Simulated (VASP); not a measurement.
OSZICAR of a VASP run on ZrSe$_{2}$ (1T layered):

**OSZICAR**
```
       N       E                     dE             d eps       ncg     rms          rms(c)
DAV:   1     0.167560460366E+03    0.16756E+03   -0.11095E+04  2496   0.126E+03
DAV:   2    -0.114310414407E+02   -0.17899E+03   -0.17632E+03  3376   0.289E+02
DAV:   3    -0.211329665369E+02   -0.97019E+01   -0.96876E+01  4360   0.640E+01
DAV:   4    -0.213888471661E+02   -0.25588E+00   -0.25582E+00  3448   0.848E+00
DAV:   5    -0.213930425508E+02   -0.41954E-02   -0.41952E-02  3896   0.942E-01    0.124E+01
DAV:   6    -0.196211935254E+02    0.17718E+01   -0.86316E+00  2928   0.149E+01    0.497E+00
DAV:   7    -0.195726287881E+02    0.48565E-01   -0.49472E-01  3400   0.423E+00    0.241E+00
DAV:   8    -0.195688145540E+02    0.38142E-02   -0.97221E-02  3408   0.198E+00    0.496E-01
DAV:   9    -0.195707045830E+02   -0.18900E-02   -0.91419E-03  3744   0.718E-01    0.240E-01
DAV:  10    -0.195710240471E+02   -0.31946E-03   -0.11468E-03  3424   0.270E-01    0.717E-02
DAV:  11    -0.195710542582E+02   -0.30211E-04   -0.87724E-05  3184   0.623E-02    0.242E-02
DAV:  12    -0.195710708926E+02   -0.16634E-04   -0.46887E-05  3096   0.411E-02    0.968E-03
DAV:  13    -0.195710750244E+02   -0.41318E-05   -0.42582E-06  3416   0.132E-02    0.382E-03
DAV:  14    -0.195710753871E+02   -0.36272E-06   -0.89122E-07  3336   0.610E-03    0.654E-04
DAV:  15    -0.195710753888E+02   -0.17099E-08   -0.86851E-08  2328   0.183E-03
   1 F= -.19571075E+02 E0= -.19571075E+02  d E =-.575177E-11
```

Which electronic solver shows in the log?

It is blocked Davidson (ALGO = Normal, or the opening steps of other solvers). The INCAR had ALGO = Normal.

Can the final energy be trusted as converged?

The run converged. It stopped with EDIFF = 1E-7, NELM = 100 (PBE GGA, plane waves, VASP's PBE PAW potentials (set 64)). Without a dispersion term in the relaxation, distances and binding between the weakly bound layers, chains or molecules are unreliable, and so is what depends on them.

The compound is ZrSe2 in the 1T layered structure. This cell was strained or had an atom moved on purpose.
